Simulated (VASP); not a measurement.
# YAl7 in VASP: further runs

The runs below take YAl7 through molecular dynamics, single point, with PBE.

Everything below comes from runs of VASP 6.6.1. Logs are shortened: lines on timing, memory, paths and dates and some standing lists are left out, and cuts for length are marked.

### Step 1. The cell of the first run

The cell holds a disordered packing, 16 atoms: a = 6.761 Å, b = 6.711 Å, c = 6.410 Å, α = 92.46°, β = 90.08°, γ = 91.67°.

### Step 2. Molecular dynamics, PBE

Contents of INCAR:

```
ALGO     = Normal         # electronic algorithm
EDIFF    = 1E-5           # SCF threshold, eV
ENCUT    = 520            # plane-wave cutoff, eV
GGA      = PE             # functional
IBRION   = 0              # ionic algorithm
ISIF     = 2              # what is computed and relaxed
ISMEAR   = -1             # smearing method
ISYM     = 0            
LANGEVIN_GAMMA= 30 30        
LASPH    = True           # aspherical terms in the spheres
LCHARG   = False          # write CHGCAR
LREAL    = Auto         
LWAVE    = False          # write WAVECAR
MDALGO   = 3            
NBANDS   = 46             # bands
NELM     = 80             # most SCF steps
NELMIN   = 4            
NSW      = 40             # ionic steps
POTIM    = 3.0            # step
PREC     = Accurate       # precision mode
RANDOM_SEED= 71610 0 0    
SIGMA    = 0.0939         # smearing width, eV
TEBEG    = 1090.0       
TEEND    = 1090.0
```

Contents of KPOINTS:

```
Automatic mesh
0
Gamma
  1 1 1
  0.25 0.25 0.25
```

Contents of POSCAR:

```
YAl7
1.0
    6.7604440000     -0.0984910000     -0.0055720000
   -0.0984910000      6.7085100000     -0.1408520000
   -0.0055720000     -0.1408520000      6.4081030000
Al Y
14 2
Direct
    0.7440163065      0.2824350758      0.6664911005
    0.7236533009      0.3830593595      0.3183268744
    0.5881267694      0.8188954733      0.4154172526
    0.8477348397      0.7363471337      0.0968646712
    0.9725518790      0.3952957061      0.0074849996
    0.9559331642      0.0116026125      0.8487912134
    0.6694403293      0.1147491077      0.0135804639
    0.4902608920      0.8068467915      0.0278287242
    0.8276140260      0.6391275422      0.6482223655
    0.9170609430      0.0537621021      0.3928842841
    0.3736146389      0.3340560494      0.0173019516
    0.1737306254      0.6794761880      0.8509262532
    0.4510692793      0.5037667185      0.6634125602
    0.2646273537      0.0439070126      0.2109797943
    0.3333429965      0.1136603689      0.6379153761
    0.2261663280      0.6172009664      0.3348679562
```

Potentials or basis: VASP PAW PBE potentials, release 64 (Al, Y_sv).

The run is started by

```sh
cat potpaw_PBE.64/Al/POTCAR potpaw_PBE.64/Y_sv/POTCAR > POTCAR
mpirun -np 1 vasp_std > vasp.out
```

OUTCAR:

```text
EDIFF = 1E-5
   ENCUT = 520
   GGA = PE
   IBRION = 0
   ISIF = 2
   ISMEAR = -1
   ISYM = 0
   LASPH = True
   LREAL = Auto
   NELM = 80
   NELMIN = 4
   NSW = 40
   POTIM = 3.0
   PREC = Accurate
   TEBEG = 1090.0

 ion  position               nearest neighbor table
   1  0.744  0.282  0.666-   2 2.36   9 2.45  13 2.51   7 2.58  10 2.58   6 2.66   5 2.74  15 2.97

   2  0.724  0.383  0.318-   1 2.36   5 2.61   7 2.62  10 2.66   9 2.74   4 2.92  13 2.98  11 3.05
                             3 3.13  16 3.70  16 3.75  15 3.81
   3  0.588  0.819  0.415-   9 2.56   8 2.57  10 2.70   4 2.74  16 2.80  13 2.83  15 2.98  14 3.02
                             2 3.13   7 3.36
   4  0.848  0.736  0.097-   5 2.51   8 2.52   6 2.58  12 2.74   3 2.74  10 2.82   7 2.91   2 2.92
                             9 2.92  16 3.12
   5  0.973  0.395  0.007-   4 2.51  12 2.55   2 2.61   6 2.73   1 2.74   7 2.74  11 2.76  16 3.02
                             9 3.06
   6  0.956  0.012  0.849-   7 2.32   4 2.58   1 2.66  12 2.71   5 2.73   9 2.87  10 2.96  15 2.97
                            14 3.12
   7  0.669  0.115  0.014-   6 2.32   8 2.37  11 2.52   1 2.58   2 2.62   5 2.74   4 2.91  10 3.00
                            14 3.05  15 3.31   3 3.36
   8  0.490  0.807  0.028-   7 2.37  14 2.49   4 2.52  12 2.53   3 2.57  16 2.96  13 3.04  11 3.24
                            15 3.49
   9  0.828  0.639  0.648-   1 2.45   3 2.56  12 2.68  13 2.68   2 2.74   6 2.87   4 2.92   5 3.06
                            10 3.33  16 3.37
  10  0.917  0.054  0.393-   1 2.58  14 2.63   2 2.66   3 2.70   4 2.82   6 2.96   7 3.00  15 3.23
                             9 3.33  16 3.65
  11  0.374  0.334  0.017-  14 2.45   7 2.52  13 2.63   5 2.76  15 2.80  16 2.92  12 2.95   2 3.05
                             8 3.24
  12  0.174  0.679  0.851-  13 2.52   8 2.53   5 2.55   9 2.68   6 2.71   4 2.74  11 2.95  16 3.17
                            14 3.33  16 3.34  15 3.42
  13  0.451  0.504  0.663-   1 2.51  12 2.52  11 2.63   9 2.68  15 2.71  16 2.74   3 2.83   2 2.98
                             8 3.04
  14  0.265  0.044  0.211-  11 2.45   8 2.49  10 2.63  15 2.79  16 3.01   3 3.02   7 3.05   6 3.12
                            12 3.33  15 3.75
  15  0.333  0.114  0.638-  13 2.71  14 2.79  11 2.80   6 2.97   1 2.97   3 2.98  10 3.23   7 3.31
                            12 3.42   8 3.49  14 3.75   2 3.81  16 3.83  16 4.05
  16  0.226  0.617  0.335-  13 2.74   3 2.80  11 2.92   8 2.96  14 3.01   5 3.02   4 3.12  12 3.17
                            12 3.34   9 3.37  10 3.65   2 3.70   2 3.75  15 3.83  15 4.05

IMPORTANT INFORMATION: All symmetrisations will be switched off!
NOSYMM: (Re-)initialisation of all symmetry stuff for point group C_1.

----------------------------------------------------------------------------------------

                                     Primitive cell

  volume of cell :     290.4269

  direct lattice vectors                    reciprocal lattice vectors
     6.760444000 -0.098491000 -0.005572000     0.147951123  0.002175850  0.000176473
[... 134 lines left out ...]
  ---------------------------------------------------
  ext. energy  EPLUGINS =         0.00000000
  ---------------------------------------------------
  free energy    TOTEN  =       -62.41290692 eV

  energy without entropy =      -62.18471676  energy(sigma->0) =      -62.29881184

------------------------ aborting loop because EDIFF is reached ----------------------------------------

  FORCE on cell =-STRESS in cart. coord.  units (eV):
  Direction    XX          YY          ZZ          XY          YZ          ZX
  --------------------------------------------------------------------------------------
  -------------------------------------------------------------------------------------
  Total       28.2713911     25.4081009     13.4665841     -0.9637313     -5.0159229    -11.4611724
  in kB      155.9627722    140.1670626     74.2901463     -5.3165479    -27.6709850    -63.2270342
  external PRESSURE =     123.4733270 kB  Pullay stress =       0.0000000 kB
[... 157 lines left out ...]
  ENERGY OF THE ELECTRON-ION-THERMOSTAT SYSTEM (eV)
  ---------------------------------------------------
% ion-electron   TOTEN  =       -62.501883  see above
  kinetic energy EKIN   =         2.116369
  kin. lattice  EKIN_LAT=         0.000000  (temperature 1023.30 K)
  nose potential ES     =         0.000000
  nose kinetic   EPS    =         0.000000
  ---------------------------------------------------
  total energy   ETOTAL =       -60.385514 eV

[... ionic steps 4 to 37 ...]

--------------------------------------- Ionic step       38  -------------------------------------------

 number of electron      64.0000001 magnetization

------------------------ aborting loop because EDIFF is reached ----------------------------------------
[... 115 lines left out ...]
--------------------------------------- Ionic step       40  -------------------------------------------

 number of electron      63.9999999 magnetization

 Free energy of the ion-electron system (eV)
  ---------------------------------------------------
  ext. energy  EPLUGINS =         0.00000000
  ---------------------------------------------------
  free energy    TOTEN  =       -62.75786253 eV

  energy without entropy =      -62.46318655  energy(sigma->0) =      -62.61052454

 E-fermi :   7.1179     XC(G=0): -10.0393

 val. band max:        7.0665038932   @ k =   0.2500   0.2500   0.2500
 cond. band min:       7.2011081585   @ k =   0.2500   0.2500   0.2500
 fundamental gap:      0.1346042653
 Fermi energy:         7.1178751438

 k-point     1 :       0.2500    0.2500    0.2500
  band No.  band energies     occupation
      1     -35.7368      2.00000
      2     -35.1777      2.00000
      3     -15.8595      2.00000
      4     -15.8148      2.00000
      5     -15.7395      2.00000
      6     -15.3565      2.00000
[... 36 lines left out ...]
     43       9.3928      0.00000
     44       9.5745      0.00000
 [bands above 44 left out]

------------------------ aborting loop because EDIFF is reached ----------------------------------------

  FORCE on cell =-STRESS in cart. coord.  units (eV):
  Direction    XX          YY          ZZ          XY          YZ          ZX
  --------------------------------------------------------------------------------------
  -------------------------------------------------------------------------------------
  Total       29.1238091     19.8963765      9.3447054     -1.1879655     -7.8100715     -6.6038469
  in kB      160.6652459    109.7609246     51.5512714     -6.5535648    -43.0852658    -36.4309723
  external PRESSURE =     107.3258140 kB  Pullay stress =       0.0000000 kB
[... 37 lines left out ...]
  ENERGY OF THE ELECTRON-ION-THERMOSTAT SYSTEM (eV)
  ---------------------------------------------------
% ion-electron   TOTEN  =       -62.757863  see above
  kinetic energy EKIN   =         3.005934
  kin. lattice  EKIN_LAT=         0.000000  (temperature 1453.43 K)
  nose potential ES     =         0.000000
  nose kinetic   EPS    =         0.000000
  ---------------------------------------------------
  total energy   ETOTAL =       -59.751928 eV
```

It took 6.6 min on 1 thread of Intel Xeon 6975P-C (Granite Rapids), shared host; peak memory 0.38 GiB.

Step by step:
```csv
step,potential energy change (eV),largest force (eV/Å),pressure (GPa),volume (Å³),temperature (K)
1,0.0000,2.8540,12.35,290.43,1022
2,-0.0458,2.9302,12.37,290.43,934
3,-0.0890,2.8633,12.38,290.43,1023
4,-0.1711,2.7273,12.37,290.43,1102
5,-0.2883,2.4920,12.30,290.43,1065
6,-0.4098,2.4837,12.22,290.43,1135
7,-0.5220,2.6922,12.14,290.43,1190
8,-0.5811,2.9007,12.07,290.43,1273
9,-0.6649,2.7427,11.95,290.43,1344
10,-0.7045,2.3016,11.89,290.43,1419
11,-0.5983,2.0123,12.00,290.43,1426
12,-0.3995,2.0733,12.27,290.43,1185
13,-0.1897,2.3034,12.49,290.43,1107
14,0.0463,2.6236,12.78,290.43,1203
15,0.3108,2.9097,13.07,290.43,1226
16,0.4239,2.9702,13.14,290.43,1157
17,0.5512,3.0999,13.27,290.43,1116
18,0.5334,3.2608,13.26,290.43,1209
19,0.4786,3.6924,13.20,290.43,1236
20,0.3400,3.8124,13.04,290.43,1205
21,0.1433,3.5143,12.78,290.43,1212
22,-0.0624,3.0385,12.56,290.43,1243
23,-0.1989,2.6006,12.42,290.43,1252
24,-0.3357,2.0326,12.29,290.43,1241
25,-0.4249,1.7254,12.14,290.43,1256
26,-0.4336,1.7662,12.11,290.43,1280
27,-0.3190,2.0849,12.23,290.43,1185
28,-0.1229,2.5331,12.42,290.43,1119
29,0.0007,3.0200,12.52,290.43,1187
30,0.0969,3.3872,12.59,290.43,1240
31,0.1545,3.5355,12.58,290.43,1210
32,0.1513,3.3082,12.45,290.43,1342
33,0.1040,3.2590,12.19,290.43,1387
34,0.0494,3.6885,11.99,290.43,1292
35,0.0225,4.1375,11.85,290.43,1322
36,-0.0347,4.4893,11.66,290.43,1291
37,-0.0952,4.5168,11.45,290.43,1339
38,-0.1741,4.1649,11.23,290.43,1278
39,-0.2456,3.7441,10.99,290.43,1230
40,-0.3450,3.1894,10.73,290.43,1453
```

Caveat: the k points lie up to 0.98 Å⁻¹ apart, too coarse for converged energies, forces and pressures.

### Step 3. Molecular dynamics, PBE

Contents of INCAR:

```
SYSTEM = YAl7
PREC = Accurate ; ENCUT = 520
EDIFF = 1E-5 ; ISMEAR = -1
SIGMA = 0.05 ; LREAL = Auto
LASPH = .True. ; NELM = 60
ALGO = Normal ; ISIF = 2
LWAVE = .False. ; LCHARG = .False.
GGA = PE ; NBANDS = 46
ISYM = 0 ; IBRION = 0
NSW = 40 ; POTIM = 3.0
TEBEG = 300.0 ; TEEND = 300.0
NELMIN = 4 ; RANDOM_SEED = 71614 0 0
MDALGO = 3 ; LANGEVIN_GAMMA = 30 30
```

KPOINTS is that of step 2.

Contents of POSCAR:

```
YAl7
1.0
    6.7604440000     -0.0984910000     -0.0055720000
   -0.0984910000      6.7085100000     -0.1408520000
   -0.0055720000     -0.1408520000      6.4081030000
Al Y
14 2
Direct
    0.6941537133      0.1671964928      0.7160534392
    0.9125576998      0.3392852108      0.3979135952
    0.4789092479      0.8771164961      0.4753763043
    0.6850250358      0.6260748245      0.2121355548
    0.9635812527      0.4116674133      0.9698041358
    0.8896554349      0.8377030019      0.9603064432
    0.6537960946      0.1429160787      0.1357005769
    0.4469381034      0.8645539481      0.9309162546
    0.7821717290      0.6808496050      0.6322667654
    0.8902264054      0.9701467264      0.3726333070
    0.4103522776      0.3621351350      0.9014183462
    0.1663713741      0.6197475768      0.7159510264
    0.4675305212      0.4323805925      0.5134891466
    0.2441057647      0.1726128958      0.2188998895
    0.1525538687      0.0991748313      0.6648828251
    0.1644604953      0.6833804756      0.2487677650
```

Potentials or basis: VASP PAW PBE potentials, release 64 (Al, Y_sv).

The run is started by

```sh
cat potpaw_PBE.64/Al/POTCAR potpaw_PBE.64/Y_sv/POTCAR > POTCAR
mpirun -np 1 vasp_std > vasp.out
```

Wall time 5.9 min (1 thread of Intel Xeon 6975P-C (Granite Rapids), shared host); peak memory 0.37 GiB.

The path:
| step | potential energy change (eV) | largest force (eV/Å) | pressure (GPa) | volume (Å³) | temperature (K) |
| --- | --- | --- | --- | --- | --- |
| 1 | 0.0000 | 1.4701 | 4.65 | 290.43 | 274 |
| 2 | -0.0053 | 1.4227 | 4.62 | 290.43 | 246 |
| 3 | -0.0343 | 1.4813 | 4.54 | 290.43 | 282 |
| 4 | -0.0849 | 1.6041 | 4.41 | 290.43 | 323 |
| 5 | -0.1337 | 1.6209 | 4.27 | 290.43 | 325 |
| 6 | -0.1925 | 1.5510 | 4.15 | 290.43 | 348 |
| 7 | -0.2509 | 1.4288 | 4.02 | 290.43 | 347 |
| 8 | -0.3115 | 1.3649 | 3.92 | 290.43 | 338 |
| 9 | -0.3880 | 1.2633 | 3.82 | 290.43 | 336 |
| 10 | -0.4510 | 1.1594 | 3.71 | 290.43 | 324 |
| 11 | -0.4993 | 1.0916 | 3.64 | 290.43 | 303 |
| 12 | -0.5478 | 1.0413 | 3.59 | 290.43 | 294 |
| 13 | -0.5942 | 0.9834 | 3.53 | 290.43 | 319 |
| 14 | -0.6374 | 0.9188 | 3.47 | 290.43 | 342 |
| 15 | -0.6768 | 0.8743 | 3.43 | 290.43 | 352 |
| 16 | -0.7040 | 0.8006 | 3.44 | 290.43 | 323 |
| 17 | -0.7189 | 0.7467 | 3.47 | 290.43 | 297 |
| 18 | -0.7262 | 0.7652 | 3.48 | 290.43 | 296 |
| 19 | -0.7236 | 0.9598 | 3.51 | 290.43 | 288 |
| 20 | -0.7181 | 1.0958 | 3.54 | 290.43 | 274 |
| 21 | -0.7137 | 1.1752 | 3.56 | 290.43 | 259 |
| 22 | -0.6914 | 1.3127 | 3.60 | 290.43 | 250 |
| 23 | -0.6689 | 1.3734 | 3.63 | 290.43 | 233 |
| 24 | -0.6568 | 1.4183 | 3.62 | 290.43 | 206 |
| 25 | -0.6631 | 1.3371 | 3.58 | 290.43 | 202 |
| 26 | -0.6764 | 1.2003 | 3.54 | 290.43 | 209 |
| 27 | -0.7078 | 1.1289 | 3.49 | 290.43 | 203 |
| 28 | -0.7483 | 1.1712 | 3.41 | 290.43 | 244 |
| 29 | -0.7846 | 1.1554 | 3.36 | 290.43 | 300 |
| 30 | -0.8140 | 1.1375 | 3.37 | 290.43 | 303 |
| 31 | -0.8279 | 1.0640 | 3.37 | 290.43 | 287 |
| 32 | -0.8214 | 0.9557 | 3.38 | 290.43 | 278 |
| 33 | -0.8022 | 0.8367 | 3.41 | 290.43 | 270 |
| 34 | -0.7893 | 0.9189 | 3.44 | 290.43 | 240 |
| 35 | -0.7768 | 1.0001 | 3.49 | 290.43 | 264 |
| 36 | -0.7573 | 1.0814 | 3.56 | 290.43 | 281 |
| 37 | -0.7341 | 1.1307 | 3.63 | 290.43 | 268 |
| 38 | -0.7084 | 1.1517 | 3.72 | 290.43 | 285 |
| 39 | -0.6760 | 1.1611 | 3.77 | 290.43 | 257 |
| 40 | -0.6545 | 1.1458 | 3.82 | 290.43 | 227 |

Caveat: the k points lie up to 0.98 Å⁻¹ apart, too coarse for converged energies, forces and pressures.

### Step 4. Single point, PBE

Contents of INCAR:

```
SYSTEM = YAl7
PREC = Accurate
ENCUT = 400
EDIFF = 1E-6
ISMEAR = -1
SIGMA = 0.1301
LREAL = Auto
LASPH = .True.
NELM = 120
ALGO = Normal
ISIF = 2
LWAVE = .False.
LCHARG = .True.
GGA = PE
LELF = .True.
LVHAR = .True.
NBANDS = 46
ISYM = -1
GGA_COMPAT = .False.
```

Contents of KPOINTS:

```
explicit points
1
Reciprocal
  0.25000000   0.25000000   0.25000000 1
```

Contents of POSCAR:

```
YAl7
1.0
    6.7604440000     -0.0984910000     -0.0055720000
   -0.0984910000      6.7085100000     -0.1408520000
   -0.0055720000     -0.1408520000      6.4081030000
Al Y
14 2
Direct
    0.6910819789      0.1662221797      0.5670547797
    0.6601570264      0.4766760334      0.2459277211
    0.5944683339      0.8925127946      0.2816589542
    0.8707878311      0.7333238154      0.0593274103
    0.8942590661      0.3722728253      0.9240514991
    0.9783802097      0.9963902856      0.8015331681
    0.6144748650      0.0609578267      0.9323612442
    0.4466517383      0.6751554745      0.9580628998
    0.7009662813      0.6961670338      0.6134427463
    0.9191858396      0.1072066279      0.2258626260
    0.2418172538      0.2541478144      0.9033974070
    0.1265042914      0.6294878034      0.7547190640
    0.4329906371      0.4561429079      0.5393006736
    0.2741240082      0.9241448790      0.1482507496
    0.3231728617     -0.0329901080      0.5897815620
    0.1161563500      0.4959458735      0.3022782548
```

The run is started by

```sh
cat potpaw_PBE.64/Al/POTCAR potpaw_PBE.64/Y_sv/POTCAR > POTCAR
mpirun -np 1 vasp_std > vasp.out
```

It took 28 s on 1 thread of Intel Xeon Platinum 8488C (Sapphire Rapids), shared host; peak memory 0.28 GiB.

Results (log left out):

- Free energy: -62.2825 eV
- Pressure: 11.6 GPa
- Largest force: 3.161 eV/Å

Forces on the atoms (eV/Å):
```
Al   1.260  0.797 -0.056
Al   0.140 -0.848 -0.793
Al   0.984 -0.616  0.355
Al  -0.203  0.415 -0.507
Al  -1.296  0.046 -0.465
Al  -1.015 -0.243 -0.512
Al  -1.057  0.357 -0.120
Al   1.637 -1.517 -0.542
Al   1.932  0.777  1.094
Al   0.775  0.237  0.508
Al   1.547  1.017  0.489
Al  -1.058 -0.501 -0.160
Al  -1.006 -1.264  1.867
Al  -2.788  1.389 -0.542
Y    0.121  0.094  0.071
Y    0.026 -0.139 -0.687
```

Stress tensor (GPa, compression positive):
```
17.41 -0.82 -3.58
-0.82  8.03 -3.17
-3.58 -3.17  9.47
```

Levels at points of the mesh, in eV from the Fermi level:
| k point | band 29 | band 30 | band 31 | band 32 | band 33 | band 34 | band 35 | band 36 |
| --- | --- | --- | --- | --- | --- | --- | --- | --- |
| (0.25, 0.25, 0.25) | -0.87 | -0.70 | -0.39 | -0.17 | 0.15 | 0.49 | 0.74 | 0.99 |

Caveat: the atoms stand as in a frame of molecular dynamics.

(Part 1 of 2 ends here.)
